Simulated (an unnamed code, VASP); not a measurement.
# Cross-check of Ru (Ru(0001), 6 layers) between VASP and the unnamed code, part 2 of 2

One calculation is typed for both programs; each brings its own data sets. How far apart do they land? Of the first pair: The structure shown is the start of the unnamed-code relaxation below; VASP solves that cell, so the two are compared at the walk's first step.

VASP 6.6.1 and the unnamed code.

So far: The structure; the unnamed code: relaxation, PBE; VASP: single point, PBE, start cell, pair 1.

### Step 3. VASP: single point, PBE, start cell, pair 1 (continued)

Level of this step: PBE; plane waves and PAW (Ru_pv) (VASP).

Numbers of over 12 decimals in the logs are rounded to 6 here.

From OUTCAR (step 3):

```text
ion  position               nearest neighbor table
   1  0.667  0.667  0.300-   2 2.65   2 2.65   2 2.65
   2  1.000  0.000  0.380-   1 2.65   3 2.65   1 2.65   3 2.65   1 2.65   3 2.65
   3  0.667  0.667  0.460-   4 2.65   2 2.65   4 2.65   2 2.65   4 2.65   2 2.65
   4  1.000  0.000  0.540-   3 2.65   5 2.65   3 2.65   5 2.65   3 2.65   5 2.65
   5  0.667  0.667  0.620-   6 2.65   4 2.65   6 2.65   4 2.65   6 2.65   4 2.65
   6  1.000  0.000  0.700-   5 2.65   5 2.65   5 2.65

  LATTYP: Found a hexagonal cell.
 ALAT       =     2.7000000000
 C/A-ratio  =     9.8859259260

 Subroutine GETGRP returns: Found 12 space group operations
 (whereof  6 operations were pure point group operations)

The static configuration has the point symmetry C_3v.
 The point group associated with its full space group is D_3d.

 Found     19 irreducible k-points:

   k-points           NKPTS =     19   k-points in BZ     NKDIM =     19   number of bands    NBANDS=     52

   dimension x,y,z NGX =    18 NGY =   18 NGZ =  180
   dimension x,y,z NGXF=    36 NGYF=   36 NGZF=  360

   ENCUT  =  400.0 eV  29.40 Ry    5.42 a.u.   4.40  4.40 43.53*2*pi/ulx,y,z

   NELECT =      84.0000    total number of electrons

 k-points in reciprocal lattice and weights: Automatic mesh
   0.00000000  0.00000000  0.00000000       0.007
   0.08333333  0.00000000  0.00000000       0.042
   0.16666667 -0.00000000  0.00000000       0.042
   0.25000000 -0.00000000  0.00000000       0.042
   0.33333333  0.00000000  0.00000000       0.042
   0.41666667 -0.00000000  0.00000000       0.042
   0.50000000 -0.00000000  0.00000000       0.021
   0.16666667  0.08333333  0.00000000       0.042
   0.25000000  0.08333333  0.00000000       0.083
[...]
-0.41666667  0.25000000  0.00000000       0.083
  -0.33333333  0.33333333  0.00000000       0.014

 dipolmoment           0.000000      0.000000     -0.000000 electrons x Angstroem

 average (electrostatic) potential at core
       1 -76.0946       2 -76.5624       3 -76.4356       4 -76.4356       5 -76.5624
       6 -76.0946

 E-fermi :   3.6505

 k-point     1 :       0.0000    0.0000    0.0000
  band No.  band energies     occupation
    ...
     41       2.5630      1.99996
     42       2.5630      1.99996
     43       2.8565      1.99929
     44       3.2177      1.97394
     45       3.2177      1.97394
     46       3.9364      0.10845
     47       3.9364      0.10845
     48       4.1643      0.01167
     49       4.4958      0.00043
     50       4.4958      0.00043
    ...

 k-point     2 :       0.0833    0.0000    0.0000
  band No.  band energies     occupation
    ...
     43       2.5987      1.99995
     44       3.0935      1.99241
     45       3.1521      1.98640
     46       3.4082      1.83708
     47       3.5855      1.31382
     48       3.8833      0.17763
     49       4.1656      0.01152
     50       4.4793      0.00050
     51       4.7925      0.00002
     52       4.8874      0.00001

 k-point     3 :       0.1667   -0.0000    0.0000
  band No.  band energies     occupation
    ...
     43       2.5122      1.99998
     44       2.6653      1.99989
     45       3.0316      1.99590
     46       3.1214      1.98998
     47       3.6656      0.92465
     48       3.7895      0.39866
     49       4.4367      0.00077
     50       4.6435      0.00010
     51       4.8574      0.00001
     52       5.0521      0.00000

  Total       -1.0348066     -1.0348066     -1.4181601      0.0000000      0.0000000      0.0000000
  in kB       -9.8385365     -9.8385365    -13.4833118      0.0000000      0.0000000      0.0000000
  external PRESSURE =     -11.0534616 kB  Pullay stress =       0.0000000 kB

  energy-cutoff  :      400.00
  volume of cell :      168.52
      direct lattice vectors                 reciprocal lattice vectors
     2.700000000  0.000000000  0.000000000     0.370370370 -0.213833433  0.000000000
     1.350000000  2.338268590  0.000000000     0.000000000  0.427666866  0.000000000
     0.000000000  0.000000000 26.692000000     0.000000000  0.000000000  0.037464409

 POSITION                                       TOTAL-FORCE (eV/Angst)
 -----------------------------------------------------------------------------------
      2.70000      1.55885      8.00000        -0.000000     -0.000000      0.551562
      2.70000      0.00000     10.13840         0.000000      0.000000     -0.695316
      2.70000      1.55885     12.27680        -0.000000     -0.000000     -0.275077
      2.70000      0.00000     14.41520         0.000000      0.000000      0.275077
      2.70000      1.55885     16.55360        -0.000000      0.000000      0.695316
      2.70000      0.00000     18.69200         0.000000      0.000000     -0.551562
 -----------------------------------------------------------------------------------
    total drift:                                0.001202     -0.000694      0.000016

  FREE ENERGIE OF THE ION-ELECTRON SYSTEM (eV)
  ---------------------------------------------------
  free  energy   TOTEN  =       -53.3900466521 eV

  energy  without entropy=      -53.1912827863  energy(sigma->0) =      -53.29066472

 vacuum level on the upper side and lower side of the slab         8.724         8.724

 total charge
# of ion       s       p       d       tot
------------------------------------------
    1        0.389   6.216   5.937  12.543
    2        0.406   6.317   5.937  12.660
    3        0.407   6.319   5.959  12.685
    4        0.407   6.319   5.959  12.685
    5        0.406   6.317   5.937  12.660
    6        0.389   6.216   5.937  12.543
--------------------------------------------------
tot          2.405  37.703  35.667  75.775

[... 3 further parts left out ...]
```

### Step 4. Side by side

Known differences besides the potentials themselves: the data sets hold 96 valence electrons in the unnamed code (on its default PAW (the set named soft_2) files) and 84 in VASP; the cutoff is 420 eV in the unnamed code and 400 eV in VASP. Total energies have different zeros and are not compared.

Forces (eV/Å; atoms numbered as in POSCAR):

| atom | unnamed code x, y, z | VASP x, y, z |
| --- | --- | --- |
| Ru1 | 0.000, 0.000, 0.559 | 0.000, 0.000, 0.552 |
| Ru2 | 0.000, 0.000, -0.694 | 0.000, 0.000, -0.695 |
| Ru3 | 0.000, 0.000, -0.278 | 0.000, 0.000, -0.275 |
| Ru4 | 0.000, 0.000, 0.278 | 0.000, 0.000, 0.275 |
| Ru5 | 0.000, 0.000, 0.694 | 0.000, 0.000, 0.695 |
| Ru6 | 0.000, 0.000, -0.559 | 0.000, 0.000, -0.552 |

The forces differ by 2.7 meV/Å r.m.s., which is 0.9 % of the r.m.s. force of 0.310 eV/Å (both taken over all components). Where the cell holds vacuum, a pressure given here is an average over it and none of the material.

### Step 5. The unnamed code: relaxation, PBE

This run makes the geometry at which the two programs are then compared.

The structure compared here is the end of the unnamed-code relaxation.

This is the run of step 2 again, met here at its other cell.

### Step 6. VASP: single point, PBE, relaxed atoms in a fixed cell, pair 2

The same cell, functional, mesh and smearing now go to VASP, with its own data sets.

The input, INCAR:

```
SYSTEM = Ru
PREC = Accurate
ENCUT = 400
EDIFF = 1E-06
NELM = 120
ISMEAR = -1
SIGMA = 0.1
LREAL = .FALSE.
ALGO = Normal
GGA = PE
NBANDS = 52
LASPH = .TRUE.
LORBIT = 11
LWAVE = .FALSE.
LCHARG = .FALSE.
ISIF = 2
LDIPOL = .TRUE.
IDIPOL = 3
DIPOL = 0.5 0.5 0.5
LVHAR = .TRUE.
GGA_COMPAT = .FALSE.
NELMDL = -8
KPAR = 2
```

The input, POSCAR:

```
Ru
1.0
    2.7000000000      0.0000000000      0.0000000000
    1.3500000000      2.3382685902      0.0000000000
    0.0000000000      0.0000000000     26.6920000000
Ru
6
Direct
    0.6666666666      0.6666666666      0.3011888872
    1.0000000000      1.0000000000      0.3789453789
    0.6666666666      0.6666666666      0.4599430710
    1.0000000000      1.0000000000      0.5400569628
    0.6666666666      0.6666666666      0.6210546549
    1.0000000000      1.0000000000      0.6988111465
```

The input, KPOINTS:

```
Automatic mesh
0
Gamma
12 12 1
0 0 0
```

Potentials, in the order of the species: Ru_pv (PBE family, release 64).

The run is started by

```
> mpirun -np 2 vasp_std
```

Log:

```text
[... set-up lines as in an earlier step ...]
 entering main loop
       N       E                     dE             d eps       ncg     rms          rms(c)
DAV:   1     0.816121793764E+03    0.81612E+03   -0.48338E+04  2480   0.133E+03
DAV:   2    -0.319336420398E+02   -0.84806E+03   -0.81849E+03  2156   0.443E+02
DAV:   3    -0.567698039670E+02   -0.24836E+02   -0.23816E+02  2492   0.747E+01
DAV:   4    -0.574770395451E+02   -0.70724E+00   -0.70223E+00  2456   0.101E+01
[...]
DAV:  29    -0.534289504617E+02   -0.88396E-05   -0.40422E-07  1176   0.300E-03    0.788E-04
DAV:  30    -0.534289541584E+02   -0.36967E-05   -0.24119E-07  1160   0.994E-04    0.432E-04
DAV:  31    -0.534289551138E+02   -0.95547E-06   -0.60039E-08  1064   0.858E-04
   1 F= -.53428955E+02 E0= -.53329245E+02  d E =-.199420E+00
```

OUTCAR, selected parts (step 6):

```text
  Total       -0.2661447     -0.2661447      0.3085791      0.0000000     -0.0000000      0.0000000
  in kB       -2.5303995     -2.5303995      2.9338490      0.0000000     -0.0000000      0.0000000
  external PRESSURE =      -0.7089834 kB  Pullay stress =       0.0000000 kB

 POSITION                                       TOTAL-FORCE (eV/Angst)
 -----------------------------------------------------------------------------------
      2.70000      1.55885      8.03933         0.000000      0.000000     -0.012532
      0.00000      0.00000     10.11481         0.000000     -0.000000      0.004426
      2.70000      1.55885     12.27680        -0.000000     -0.000000     -0.355611
      0.00000      0.00000     14.41520         0.000000     -0.000000      0.355611
      2.70000      1.55885     16.57719        -0.000000      0.000000     -0.004426
      0.00000      0.00000     18.65267        -0.000000     -0.000000      0.012532
 -----------------------------------------------------------------------------------
    total drift:                                0.000001      0.000000     -0.000014

  FREE ENERGIE OF THE ION-ELECTRON SYSTEM (eV)
  ---------------------------------------------------
  free  energy   TOTEN  =       -53.4289551138 eV

  energy  without entropy=      -53.2295354553  energy(sigma->0) =      -53.32924528

[... 2 parts as in an earlier step ...]

[... 1 further part left out ...]
[key lines of the parts left out:]
E-fermi :   3.6855
```

### Step 7. Side by side

What differs besides the data sets and the points named for the pairs above, as far as they apply: the data sets hold 96 valence electrons in the unnamed code (on its default PAW (the set named soft_2) files) and 84 in VASP. Total energies have different zeros and are not compared.

Both answers:

| quantity | unnamed code | VASP | difference |
| --- | --- | --- | --- |
| work function, lower of the two faces (eV) | 5.03 | 5.02 | 0.00 |
| work function, higher of the two faces (eV) | 5.03 | 5.02 | 0.00 |

Forces (eV/Å; atoms numbered as in POSCAR):

| atom | unnamed code x, y, z | VASP x, y, z |
| --- | --- | --- |
| Ru1 | 0.000, 0.000, 0.000 | 0.000, 0.000, -0.013 |
| Ru2 | 0.000, 0.000, -0.004 | 0.000, 0.000, 0.004 |
| Ru3 | 0.000, 0.000, -0.356 | 0.000, 0.000, -0.356 |
| Ru4 | 0.000, 0.000, 0.356 | 0.000, 0.000, 0.356 |
| Ru5 | 0.000, 0.000, 0.004 | 0.000, 0.000, -0.004 |
| Ru6 | 0.000, 0.000, 0.000 | 0.000, 0.000, 0.013 |

The forces differ by 5.1 meV/Å r.m.s., which is 4.3 % of the r.m.s. force of 0.119 eV/Å (both taken over all components). Where the cell holds vacuum, a pressure given here is an average over it and none of the material.

### Step 8. Summary of results

```
r.m.s. force difference (single point, PBE, start cell, pair 1)                    : 0.86 % of the r.m.s. force
r.m.s. force difference (single point, PBE, relaxed atoms in a fixed cell, pair 2) : 5.1 meV/Å
```

In words: The r.m.s. force difference is 5.1 meV/Å (single point, PBE, relaxed atoms in a fixed cell, pair 2), within the 12 meV/Å picked in this series as the mark of a large difference. The data sets hold unlike numbers of valence electrons (96 in the unnamed code and 84 in VASP), so part of the differences may come from the potentials. Such differences can come from data sets, numerical settings and the points named under the comparisons, not from the functional's error against experiment.

[Lines on the potential files, build, host, timing and source positions are cut from VASP's logs without a mark.]

[Logs are printed without paths, hosts, clocks, repeated set-up lines and the standing remarks that a program may print on its own settings, such as how far it seeks lower states.]

[Hosts, paths, dates, database ids (printed as entryN), source tags and the programs' standing remarks are cut or masked in the printed files.]

[VASP runs that did not converge can be left out without a line of their own.]
